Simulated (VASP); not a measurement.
# Ca3PbSe (Pm-3m) in VASP: a series of runs

Ca3PbSe is run at these levels: r2SCAN; tasks: single point.

Everything below comes from runs of VASP 6.6.1. Logs are shortened: lines on timing, memory, paths and dates and some standing lists are left out, and cuts for length are marked.

## 1. The cell of the first run

Symmetry: Pm-3m, No. 221, cubic system. Conventional cell: a = 5.439 Å, b = 5.439 Å, c = 5.439 Å, α = 90.00°, β = 90.00°, γ = 90.00°. Pb (site symmetry m-3m) has 12 Ca at 3.85 Å and 8 Se at 4.71 Å within 5.0 Å. Within 3.6 Å of Se (site symmetry m-3m) lie 6 Ca at 2.72 Å. Ca (site symmetry 4/mmm) has 2 Se at 2.72 Å within 3.6 Å.

## 2. Single point, r2SCAN

POSCAR reads:

```
Ca3PbSe
1.0
    5.4385518329      0.0000000000      0.0000000000
    0.0000000000      5.4385518329      0.0000000000
    0.0000000000      0.0000000000      5.4385518329
Pb Se Ca
1 1 3
Direct
    0.0000000000      0.0000000000      0.0000000000
    0.5000000000      0.5000000000      0.5000000000
    0.5000000000      0.5000000000      0.0000000000
    0.0000000000      0.5000000000      0.5000000000
    0.5000000000      0.0000000000      0.5000000000
```

INCAR.step1 reads:

```
PREC = Accurate
ENCUT = 520
ISMEAR = 0
SIGMA = 0.05
LREAL = False
LASPH = True
NELM = 80
NBANDS = 33
GGA = PE
ALGO = Normal
EDIFF = 1E-4
LWAVE = True
LCHARG = False
```

INCAR.step2 reads:

```
PREC = Accurate
ENCUT = 520
EDIFF = 1E-6
ISMEAR = 0
SIGMA = 0.05
LREAL = False
LASPH = True
NELM = 80
ALGO = Normal
ISIF = 2
LWAVE = False
LCHARG = False
METAGGA = R2SCAN
LMIXTAU = True
NBANDS = 33
ISTART = 1
```

KPOINTS reads:

```
Automatic mesh
0
Gamma
  4 4 4
```

Potentials or basis: VASP PAW PBE potentials, release 64 (Pb_d, Se, Ca_sv).

Started as:

```console
$ cat potpaw_PBE.64/Pb_d/POTCAR potpaw_PBE.64/Se/POTCAR potpaw_PBE.64/Ca_sv/POTCAR > POTCAR
$ cp INCAR.step1 INCAR
$ mpirun -np 1 vasp_std > vasp.out
$ cp INCAR.step2 INCAR
$ mpirun -np 1 vasp_std > vasp.out
```

OUTCAR:

```text
PREC = Accurate
   ENCUT = 520
   EDIFF = 1E-6
   ISMEAR = 0
   LREAL = False
   LASPH = True
   NELM = 80
   ISIF = 2
   METAGGA = R2SCAN
   ISTART = 1

 ion  position               nearest neighbor table
   1  0.000  0.000  0.000-
   2  0.500  0.500  0.500-   3 2.72   4 2.72   5 2.72   3 2.72   5 2.72   4 2.72
   3  0.500  0.500  0.000-   2 2.72   2 2.72
   4  0.000  0.500  0.500-   2 2.72   2 2.72
   5  0.500  0.000  0.500-   2 2.72   2 2.72

  LATTYP: Found a simple cubic cell.
 ALAT       =     5.4385518329

  Lattice vectors:

 A1 = (   5.4385518329,   0.0000000000,   0.0000000000)
 A2 = (   0.0000000000,   5.4385518329,   0.0000000000)
 A3 = (   0.0000000000,   0.0000000000,   5.4385518329)

Analysis of symmetry for initial positions (statically):
=====================================================================
 Subroutine PRICEL returns:
 Original cell was already a primitive cell.

 Routine SETGRP: Setting up the symmetry group for a
 simple cubic supercell.

 Subroutine GETGRP returns: Found 48 space group operations
 (whereof 48 operations were pure point group operations)
 out of a pool of 48 trial point group operations.

The static configuration has the point symmetry O_h .

Analysis of symmetry for dynamics (positions and initial velocities):
=====================================================================
 Subroutine PRICEL returns:
 Original cell was already a primitive cell.

 Routine SETGRP: Setting up the symmetry group for a
 simple cubic supercell.

 Subroutine GETGRP returns: Found 48 space group operations
 (whereof 48 operations were pure point group operations)
 out of a pool of 48 trial point group operations.

The dynamic configuration has the point symmetry O_h .

 Subroutine INISYM returns: Found 48 space group operations
 (whereof 48 operations are pure point group operations),
 and found     1 'primitive' translations

----------------------------------------------------------------------------------------

                                     Primitive cell

  volume of cell :     160.8606

  direct lattice vectors                    reciprocal lattice vectors
     5.438551833  0.000000000  0.000000000     0.183872478  0.000000000  0.000000000
     0.000000000  5.438551833  0.000000000     0.000000000  0.183872478  0.000000000
     0.000000000  0.000000000  5.438551833     0.000000000  0.000000000  0.183872478

  length of vectors
     5.438551833  5.438551833  5.438551833     0.183872478  0.183872478  0.183872478

  position of ions in fractional coordinates (direct lattice)
     0.000000000  0.000000000  0.000000000
     0.500000000  0.500000000  0.500000000
     0.500000000  0.500000000  0.000000000
     0.000000000  0.500000000  0.500000000
     0.500000000  0.000000000  0.500000000

  ion indices of the primitive-cell ions
   primitive index   ion index
                 1           1
                 2           2
                 3           3
                 4           4
                 5           5

----------------------------------------------------------------------------------------

 KPOINTS: Automatic mesh

Automatic generation of k-mesh.
 Grid dimensions read from file:
 generate k-points for:    4    4    4

 Generating k-lattice:

  Cartesian coordinates                     Fractional coordinates (reciprocal lattice)
     0.045968119  0.000000000  0.000000000     0.250000000  0.000000000  0.000000000
     0.000000000  0.045968119  0.000000000     0.000000000  0.250000000  0.000000000
     0.000000000  0.000000000  0.045968119     0.000000000  0.000000000  0.250000000

  Length of vectors
     0.045968119  0.045968119  0.045968119

  Shift w.r.t. Gamma in fractional coordinates (k-lattice)
     0.000000000  0.000000000  0.000000000

 Subroutine IBZKPT returns following result:
 ===========================================

 Found     10 irreducible k-points:

 Following reciprocal coordinates:
            Coordinates               Weight
  0.000000  0.000000  0.000000      1.000000
  0.250000  0.000000  0.000000      6.000000
  0.500000  0.000000  0.000000      3.000000
  0.250000  0.250000  0.000000     12.000000
  0.500000  0.250000  0.000000     12.000000
  0.500000  0.500000  0.000000      3.000000
  0.250000  0.250000  0.250000      8.000000
  0.500000  0.250000  0.250000     12.000000
  0.500000  0.500000  0.250000      6.000000
  0.500000  0.500000  0.500000      1.000000
   k-points           NKPTS =     10   k-points in BZ     NKDIM =     10   number of bands    NBANDS=     33
   number of dos      NEDOS =    301   number of ions     NIONS =      5
   total plane-waves  NPLWV =  64000
   dimension x,y,z NGX =    40 NGY =   40 NGZ =   40
   dimension x,y,z NGXF=    80 NGYF=   80 NGZF=   80
   ions per type =               1   1   3
   NGX,Y,Z   is equivalent  to a cutoff of  12.23, 12.23, 12.23 a.u.
   NGXF,Y,Z  is equivalent  to a cutoff of  24.45, 24.45, 24.45 a.u.
 SYSTEM =  unknown system
   PREC   = accura    normal or accurate (medium, high low for compatibility)
   ISTART =      1    job   : 0-new  1-cont  2-samecut
   ICHARG =      0    charge: 1-file 2-atom 10-const
   ISPIN  =      1    spin polarized calculation?
   LNONCOLLINEAR =      F non collinear calculations
   LSORBIT =      F    spin-orbit coupling
   LASPH  =      T    aspherical Exc in radial PAW
   ENCUT  =  520.0 eV  38.22 Ry    6.18 a.u.  10.11 10.11 10.11*2*pi/ulx,y,z
   NELM   =     80;   NELMIN=  2; NELMDL=  0     # of ELM steps
   EDIFF  = 0.1E-05   stopping-criterion for ELM
   LREAL  =      F    real-space projection
   EDIFFG = 0.1E-04   stopping-criterion for IOM
   NSW    =      0    number of steps for IOM
   IBRION =     -1    ionic relax: 0-MD 1-quasi-New 2-CG
   NFREE  =      0    steps in history (QN), initial steepest desc. (CG)
   ISIF   =      2    stress and relaxation
   ISYM   =      2    0-nonsym 1-usesym 2-fastsym
   POTIM  = 0.5000    time-step for ionic-motion
   TEBEG  =    0.0;   TEEND  =   0.0 temperature during run
   PSTRESS=    0.0 pullay stress
   NELECT =      50.0000    total number of electrons
   NUPDOWN=      -1.0000    fix difference up-down
   EMIN   =  10.00;   EMAX   =-10.00  energy-range for DOS
   EFERMI =   0.00;   METHOD = LEGACY
   ISMEAR =     0;   SIGMA  =   0.05  broadening in eV -4-tet -1-fermi 0-gaus
   EFERMI_NEDOS =   21; number of points for ismear=-14 and -15
   IALGO  =     38    algorithm
   IMIX   =      4    mixing-type and parameters
     AMIX     =   0.40;   BMIX     =  1.00
     AMIX_MAG =   1.60;   BMIX_MAG =  1.00
  volume/ion in A,a.u.               =      32.17       217.11
  Fermi-wavevector in a.u.,A,eV,Ry     =   1.108957  2.095626 16.732264  1.229787
  Thomas-Fermi vector in A             =   2.245491
   LORBIT       =      0    0 simple, 1 ext, 2 COOP (PROOUT), +10 PAW based schemes
   METAGGA = R2SCAN    functional components
   LHFCALC =     F    Hartree Fock is set to
   AEXX    =    0.0000 exact exchange contribution
   IVDW    =     0    specifies the selected vdW correction
   LEPSILON=     F    determine dielectric tensor
   LRPA    =     F    only Hartree local field effects (RPA)
 non-spin polarized calculation
 Gauss-broadening in eV      SIGMA  =   0.05
  energy-cutoff  :      520.00
  volume of cell :      160.86
 maximum number of plane-waves:      4385
   NGX = 21   NGY = 21   NGZ = 21

 number of electron      50.0000018 magnetization

 Free energy of the ion-electron system (eV)
  ---------------------------------------------------
  ext. energy  EPLUGINS =         0.00000000
  ---------------------------------------------------
  free energy    TOTEN  =       -97.13556080 eV

  energy without entropy =      -97.13547896  energy(sigma->0) =      -97.13551988

 E-fermi :   4.2032     XC(G=0):  -9.1897

 val. band max:        4.1099833151   @ k =   0.0000   0.0000   0.0000
 cond. band min:       4.2910997187   @ k =   0.0000   0.0000   0.0000
 fundamental gap:      0.1811164036
 Fermi energy:         4.2031812983

 k-point     1 :       0.0000    0.0000    0.0000
  band No.  band energies     occupation
      1     -39.9555      2.00000
      2     -39.9349      2.00000
      3     -39.9349      2.00000
      4     -20.2147      2.00000
      5     -20.2147      2.00000
      6     -20.2147      2.00000
[... 25 lines left out ...]
     32       6.7178      0.00000
     33       6.7178      0.00000

 k-point     2 :       0.2500    0.0000    0.0000
  band No.  band energies     occupation
      1     -39.9529      2.00000
      2     -39.9375      2.00000
      3     -39.9349      2.00000
      4     -20.2142      2.00000
      5     -20.2076      2.00000
      6     -20.2076      2.00000
[... 25 lines left out ...]
     32       6.7303      0.00000
     33       6.8155      0.00000

 k-point     3 :       0.5000    0.0000    0.0000
  band No.  band energies     occupation
      1     -39.9486      2.00000
      2     -39.9417      2.00000
      3     -39.9349      2.00000
      4     -20.2134      2.00000
      5     -20.1998      2.00000
      6     -20.1998      2.00000
[... 25 lines left out ...]
     32       6.5474      0.00000
     33       6.6856      0.00000

 k-point     4 :       0.2500    0.2500    0.0000
  band No.  band energies     occupation
      1     -39.9505      2.00000
      2     -39.9383      2.00000
      3     -39.9364      2.00000
      4     -20.2627      2.00000
      5     -20.2003      2.00000
      6     -20.1596      2.00000
[... 25 lines left out ...]
     32       6.8850      0.00000
     33       7.1890      0.00000

 k-point     5 :       0.5000    0.2500    0.0000
  band No.  band energies     occupation
      1     -39.9466      2.00000
      2     -39.9417      2.00000
      3     -39.9369      2.00000
      4     -20.2862      2.00000
      5     -20.1923      2.00000
      6     -20.1342      2.00000
[... 25 lines left out ...]
     32       6.9764      0.00000
     33       7.0627      0.00000

 k-point     6 :       0.5000    0.5000    0.0000
  band No.  band energies     occupation
      1     -39.9417      2.00000
      2     -39.9417      2.00000
      3     -39.9417      2.00000
      4     -20.3222      2.00000
      5     -20.1838      2.00000
      6     -20.1131      2.00000
[... 25 lines left out ...]
     32       6.9992      0.00000
     33       7.0395      0.00000

 k-point     7 :       0.2500    0.2500    0.2500
  band No.  band energies     occupation
      1     -39.9486      2.00000
      2     -39.9383      2.00000
      3     -39.9383      2.00000
      4     -20.3130      2.00000
      5     -20.1542      2.00000
      6     -20.1542      2.00000
[... 25 lines left out ...]
     32       7.0044      0.00000
     33       7.0190      0.00000

 k-point     8 :       0.5000    0.2500    0.2500
  band No.  band energies     occupation
      1     -39.9451      2.00000
      2     -39.9417      2.00000
      3     -39.9383      2.00000
      4     -20.3449      2.00000
      5     -20.1474      2.00000
      6     -20.1252      2.00000
[... 25 lines left out ...]
     32       6.8224      0.00000
     33       7.0296      0.00000

 k-point     9 :       0.5000    0.5000    0.2500
  band No.  band energies     occupation
      1     -39.9417      2.00000
      2     -39.9417      2.00000
      3     -39.9417      2.00000
      4     -20.3839      2.00000
      5     -20.1327      2.00000
      6     -20.1128      2.00000
[... 25 lines left out ...]
     32       6.5474      0.00000
     33       7.2569      0.00000

 k-point    10 :       0.5000    0.5000    0.5000
  band No.  band energies     occupation
      1     -39.9417      2.00000
      2     -39.9417      2.00000
      3     -39.9417      2.00000
      4     -20.4271      2.00000
      5     -20.1125      2.00000
      6     -20.1125      2.00000
[... 25 lines left out ...]
     32       6.3934      0.00000
     33       7.5031      0.00000

------------------------ aborting loop because EDIFF is reached ----------------------------------------

  FORCE on cell =-STRESS in cart. coord.  units (eV):
  Direction    XX          YY          ZZ          XY          YZ          ZX
  --------------------------------------------------------------------------------------
  -------------------------------------------------------------------------------------
  Total        0.7673910      0.7673910      0.7673910     -0.0000000      0.0000000      0.0000000
  in kB        7.6432397      7.6432397      7.6432397     -0.0000000      0.0000000      0.0000000
  external PRESSURE =       7.6432397 kB  Pullay stress =       0.0000000 kB

 VOLUME and BASIS-vectors are now :
 -----------------------------------------------------------------------------
  energy-cutoff  :      520.00
  volume of cell :      160.86
      direct lattice vectors                 reciprocal lattice vectors
     5.438551833  0.000000000  0.000000000     0.183872478  0.000000000  0.000000000
     0.000000000  5.438551833  0.000000000     0.000000000  0.183872478  0.000000000
     0.000000000  0.000000000  5.438551833     0.000000000  0.000000000  0.183872478

 POSITION                                       TOTAL-FORCE (eV/Angst)
 -----------------------------------------------------------------------------------
      0.00000      0.00000      0.00000         0.000000      0.000000      0.000000
      2.71928      2.71928      2.71928         0.000000      0.000000      0.000000
      2.71928      2.71928      0.00000         0.000000      0.000000      0.000000
      0.00000      2.71928      2.71928         0.000000      0.000000      0.000000
      2.71928      0.00000      2.71928         0.000000      0.000000      0.000000
 -----------------------------------------------------------------------------------
    total drift:                               -0.000000     -0.000000     -0.000000

  FREE ENERGIE OF THE ION-ELECTRON SYSTEM (eV)
  ---------------------------------------------------
  free  energy   TOTEN  =       -97.1355608040 eV

  energy  without entropy=      -97.1354789609  energy(sigma->0) =      -97.13551988
```

Run time: 2.9 min. Hardware: 1 thread of Intel Xeon 6975P-C, shared host; peak memory 0.29 GiB.

What came out:

- Free energy: -97.1356 eV
- Pressure: 0.8 GPa
- Band gap on the k mesh: 0.18 eV, direct

Caveat: the PAW data sets were made with another functional, which shifts forces and pressure a little; spin-orbit coupling is left out, which moves the levels of the heavy elements.

## 3. Single point, r2SCAN

This run uses another cell than the first one, of 32.66 Å³/atom, 1.015 times its volume.

POSCAR, as its differences from that of step 2:

```diff
@@ -2,5 +2,5 @@
 1.0
-    5.4385518329      0.0000000000      0.0000000000
-    0.0000000000      5.4385518329      0.0000000000
-    0.0000000000      0.0000000000      5.4385518329
+    5.4660197324      0.0000000000      0.0000000000
+    0.0000000000      5.4660197324      0.0000000000
+    0.0000000000      0.0000000000      5.4660197324
 Pb Se Ca
```

INCAR.step1 is that of step 2.

INCAR.step2 is that of step 2.

KPOINTS is that of step 2.

Potentials or basis: VASP PAW PBE potentials, release 64 (Pb_d, Se, Ca_sv).

Started as:

```console
$ cat potpaw_PBE.64/Pb_d/POTCAR potpaw_PBE.64/Se/POTCAR potpaw_PBE.64/Ca_sv/POTCAR > POTCAR
$ cp INCAR.step1 INCAR
$ mpirun -np 1 vasp_std > vasp.out
$ cp INCAR.step2 INCAR
$ mpirun -np 1 vasp_std > vasp.out
```

Run time: 3 min. Hardware: 1 thread of Intel Xeon 6975P-C, shared host; peak memory 0.31 GiB.

It converged, with:

```yaml
Free_energy: -97.1433 eV
Pressure: 0.2 GPa
Band_gap_on_the_k_mesh: 0.12 eV, direct
```

Levels at points of the mesh, in eV from the valence-band top:
```csv
k point,band 23,band 24,band 25,band 26,band 27,band 28
"(0.00, 0.00, 0.00)",0.00,0.00,0.00,0.12,0.20,0.20
"(0.50, 0.00, 0.00)",-2.69,-0.91,-0.91,0.49,1.07,1.15
"(0.50, 0.50, 0.00)",-1.83,-1.83,-0.72,1.01,1.01,1.14
"(0.50, 0.50, 0.50)",-1.74,-1.74,-1.74,1.18,1.18,1.18
```

Caveat: the PAW data sets were made with another functional, which shifts forces and pressure a little; spin-orbit coupling is left out, which moves the levels of the heavy elements.

## 4. Single point, r2SCAN

This run uses another cell than the first one, of 33.15 Å³/atom, 1.030 times its volume.

POSCAR, as its differences from that of step 3:

```diff
@@ -2,5 +2,5 @@
 1.0
-    5.4660197324      0.0000000000      0.0000000000
-    0.0000000000      5.4660197324      0.0000000000
-    0.0000000000      0.0000000000      5.4660197324
+    5.4932143080      0.0000000000      0.0000000000
+    0.0000000000      5.4932143080      0.0000000000
+    0.0000000000      0.0000000000      5.4932143080
 Pb Se Ca
```

INCAR.step1 reads:

```
PREC     = Accurate       # precision mode
ENCUT    = 520            # plane-wave cutoff, eV
ISMEAR   = 0              # smearing method
SIGMA    = 0.05           # smearing width, eV
LREAL    = False          # projectors in reciprocal space
LASPH    = True           # aspherical terms in the spheres
NELM     = 60             # most SCF steps
NBANDS   = 33             # bands
GGA      = PE             # functional
ALGO     = Normal         # electronic algorithm
EDIFF    = 1E-4           # SCF threshold, eV
LWAVE    = True           # write WAVECAR
LCHARG   = False          # write CHGCAR
```

INCAR.step2 reads:

```
PREC     = Accurate       # precision mode
ENCUT    = 520            # plane-wave cutoff, eV
EDIFF    = 1E-6           # SCF threshold, eV
ISMEAR   = 0              # smearing method
SIGMA    = 0.05           # smearing width, eV
LREAL    = False          # projectors in reciprocal space
LASPH    = True           # aspherical terms in the spheres
NELM     = 60             # most SCF steps
ALGO     = Normal         # electronic algorithm
ISIF     = 2              # what is computed and relaxed
LWAVE    = False          # write WAVECAR
LCHARG   = False          # write CHGCAR
METAGGA  = R2SCAN         # meta-GGA
LMIXTAU  = True         
NBANDS   = 33             # bands
ISTART   = 1
```

KPOINTS is that of step 3.

Started as:

```console
$ cat potpaw_PBE.64/Pb_d/POTCAR potpaw_PBE.64/Se/POTCAR potpaw_PBE.64/Ca_sv/POTCAR > POTCAR
$ cp INCAR.step1 INCAR
$ mpirun -np 1 vasp_std > vasp.out
$ cp INCAR.step2 INCAR
$ mpirun -np 1 vasp_std > vasp.out
```

Run time: 3 min. Hardware: 1 thread of Intel Xeon 6975P-C, shared host; peak memory 0.32 GiB.

The run converged. Its results:

- Free energy: -97.1432 eV
- Pressure: -0.3 GPa
- Band gap on the k mesh: 0.06 eV, direct

Levels at points of the mesh, in eV from the valence-band top:
```
           k point  band 22  band 23  band 24  band 25  band 26  band 27  band 28  band 29
(0.00, 0.00, 0.00)    -4.63     0.00     0.00     0.00     0.06     0.20     0.20     0.28
(0.50, 0.00, 0.00)    -4.70    -2.66    -0.89    -0.89     0.51     1.07     1.11     2.04
(0.50, 0.50, 0.00)    -4.81    -1.80    -1.80    -0.70     1.01     1.01     1.11     1.57
(0.50, 0.50, 0.50)    -5.83    -1.72    -1.72    -1.72     1.17     1.17     1.17     2.20
```

Caveat: the PAW data sets were made with another functional, which shifts forces and pressure a little; spin-orbit coupling is left out, which moves the levels of the heavy elements. A k mesh can miss the band edges.

## 5. Overview

```csv
cell,gap on the mesh (eV),pressure (GPa)
"a = 5.439 Å, 5 atoms",0.18,0.8
"a = 5.466 Å, 5 atoms",0.12,0.2
"a = 5.493 Å, 5 atoms",0.06,-0.3
```

Alike in all rows: task single point; level r2SCAN; potentials or basis VASP PAW PBE potentials, release 64 (Pb_d, Se, Ca_sv); no spin polarisation; k mesh 4 × 4 × 4; cutoff (eV) 520; smearing gaussian 0.05 eV.

Caveats: the PAW data sets were made with another functional, which shifts forces and pressure a little; spin-orbit coupling is left out, which moves the levels of the heavy elements.

Total energies depend on the potentials used, so only differences within one code and one set of settings carry meaning.
